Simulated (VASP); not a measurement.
Computed with LDA (Ceperley-Alder, Perdew-Zunger), VASP's LDA PAW potentials (set 64) (plane waves; VASP 6.6.1).

VASP ran on this input.

KPOINTS:
```
Automatic mesh
0
Gamma
2 2 2
0 0 0
```

### INCAR
```
! general
SYSTEM   =  BaTiO3
PREC     =  Accurate
ENCUT    =  320
LREAL    =  .FALSE.
LASPH    =  .TRUE.

! electronic loop
EDIFF    =  1E-03
NELM     =  100
ALGO     =  Normal
LMAXMIX  =  4

! smearing
ISMEAR   =  -1
SIGMA    =  0.136

! ions
ISIF     =  2

! output
LWAVE    =  .FALSE.
LCHARG   =  .FALSE.
```

POSCAR:
```
BaTiO3
1
    4.0918410000     0.0000000000     0.0000000000
    0.0000000000     4.0918410000     0.0000000000
    0.0000000000     0.0000000000     4.0918410000
Ba Ti O
1 1 3
Direct
  0.5000000000   0.5000000000   0.5000000000
  0.0000000000   0.0000000000   0.0000000000
  0.5000000000   0.0000000000   0.0000000000
  0.0000000000   0.5000000000   0.0000000000
  0.0000000000   0.0000000000   0.5000000000
```

POTCAR, in this order: Ba_sv Ti_sv O (LDA.64 set). Program: vasp_std.

The run wrote:

File OSZICAR:
```
       N       E                     dE             d eps       ncg     rms          rms(c)
DAV:   1     0.333750971056E+03    0.33375E+03   -0.16240E+04   192   0.123E+03
DAV:   2    -0.273847948251E+02   -0.36114E+03   -0.35575E+03   248   0.375E+02
DAV:   3    -0.529457324981E+02   -0.25561E+02   -0.25538E+02   232   0.118E+02
DAV:   4    -0.541969469392E+02   -0.12512E+01   -0.12507E+01   280   0.209E+01
DAV:   5    -0.542209739006E+02   -0.24027E-01   -0.24026E-01   272   0.276E+00    0.209E+01
DAV:   6    -0.437619727227E+02    0.10459E+02   -0.65670E+01   264   0.658E+01    0.962E+00
DAV:   7    -0.437011706521E+02    0.60802E-01   -0.79044E+00   232   0.211E+01    0.557E+00
DAV:   8    -0.434144590276E+02    0.28671E+00   -0.27570E+00   224   0.133E+01    0.294E+00
DAV:   9    -0.433390334117E+02    0.75426E-01   -0.31591E-01   224   0.483E+00    0.838E-01
DAV:  10    -0.433388757668E+02    0.15764E-03   -0.30271E-02   264   0.135E+00    0.428E-01
DAV:  11    -0.433363521266E+02    0.25236E-02   -0.17193E-02   224   0.990E-01    0.106E-01
DAV:  12    -0.433361699240E+02    0.18220E-03   -0.14877E-03   152   0.388E-01
   1 F= -.43336170E+02 E0= -.43324828E+02  d E =-.226846E-01
```

**OUTCAR**
```
------------------------ aborting loop because EDIFF is reached ----------------------------------------
  FORCE on cell =-STRESS in cart. coord.  units (eV):
  Direction    XX          YY          ZZ          XY          YZ          ZX
  --------------------------------------------------------------------------------------
  Total      -15.8086550    -15.8086550    -15.8086550      0.0000000      0.0000000      0.0000000
  in kB     -369.6998338   -369.6998338   -369.6998338      0.0000000      0.0000000      0.0000000
  external PRESSURE =    -369.6998338 kB  Pullay stress =       0.0000000 kB
  volume of cell :       68.51
      direct lattice vectors                 reciprocal lattice vectors
     4.091841000  0.000000000  0.000000000     0.244388773  0.000000000  0.000000000
     0.000000000  4.091841000  0.000000000     0.000000000  0.244388773  0.000000000
     0.000000000  0.000000000  4.091841000     0.000000000  0.000000000  0.244388773
 POSITION                                       TOTAL-FORCE (eV/Angst)
 -----------------------------------------------------------------------------------
      2.04592      2.04592      2.04592         0.000000      0.000000      0.000000
      0.00000      0.00000      0.00000         0.000000      0.000000      0.000000
      2.04592      0.00000      0.00000         0.000000      0.000000      0.000000
      0.00000      2.04592      0.00000         0.000000      0.000000      0.000000
      0.00000      0.00000      2.04592         0.000000      0.000000      0.000000
 -----------------------------------------------------------------------------------
    total drift:                                0.000000      0.000000     -0.000000
  FREE ENERGIE OF THE ION-ELECTRON SYSTEM (eV)
  ---------------------------------------------------
  free  energy   TOTEN  =       -43.3361699240 eV

  energy  without entropy=      -43.3134853620  energy(sigma->0) =      -43.32482764
```
(Selected blocks of OUTCAR.)

OUTCAR:
```
 val. band max:        3.0852651383   @ k =   0.5000   0.5000   0.5000

 cond. band min:       4.2880032874   @ k =   0.0000   0.0000   0.0000


 Fermi energy:         3.7068640003

 k-point     1 :       0.0000    0.0000    0.0000
  band No.  band energies     occupation
      1     -53.4997      2.00000
      2     -30.0825      2.00000
      3     -30.0825      2.00000
      4     -30.0825      2.00000
      5     -21.7688      2.00000
      6     -13.3936      2.00000
      7     -12.7035      2.00000
      8     -12.7035      2.00000
      9      -6.9666      2.00000
     10      -6.9666      2.00000
     11      -6.9666      2.00000
     12       0.7063      2.00000
     13       0.7063      2.00000
     14       0.7063      2.00000
     15       2.0666      1.99999
     16       2.0666      1.99999
     17       2.0666      1.99999
     18       2.8985      1.99477
     19       2.8985      1.99477
     20       2.8985      1.99477
     21       4.2880      0.02749
     22       4.2880      0.02749
     23       4.2880      0.02749
     24       6.2010      0.00000

 k-point     2 :       0.5000    0.0000    0.0000
  band No.  band energies     occupation
      1     -53.4988      2.00000
      2     -30.1184      2.00000
      3     -30.0810      2.00000
      4     -30.0810      2.00000
      5     -21.6832      2.00000
      6     -13.5403      2.00000
      7     -12.6715      2.00000
      8     -12.4984      2.00000
      9      -6.8269      2.00000
     10      -6.8269      2.00000
     11      -6.6279      2.00000
     12      -0.8598      2.00000
     13       0.3603      2.00000
     14       0.3603      2.00000
     15       1.1415      2.00000
     16       1.2382      2.00000
     17       1.2382      2.00000
     18       1.2685      2.00000
     19       2.3835      1.99988
     20       2.3835      1.99988
     21       4.4116      0.01117
     22       5.9366      0.00000
     23       5.9366      0.00000
     24       6.2060      0.00000
...
```

At this cut-off the stress carries a Pulay error, which pulls relaxed volumes low.  Unless said otherwise, spin-orbit coupling is left out, though it shifts the bands of the heavy elements here.

The structure is cubic perovskite BaTiO3 from a computed database's entry, with the cell rescaled, so part of the large negative pressure comes from the stretched cell. The forces vanish by symmetry, which doesn't show that the cubic phase is stable: BaTiO3 is ferroelectric at low temperature, with its ions off these sites. The cell was not relaxed at this level. The k-mesh is coarse (spacing up to 0.77 per Å, 2π included), so the numbers may not be converged in it. The run is one of a series of settings (EDIFF = 1E-03, ENCUT = 320, GGA removed, ISMEAR = -1, SIGMA = 0.136, KPOINTS 2×2×2 Γ-centred mesh, POTCAR Ba_sv Ti_sv O (LDA.64 set) against the base run), some of them coarse on purpose.
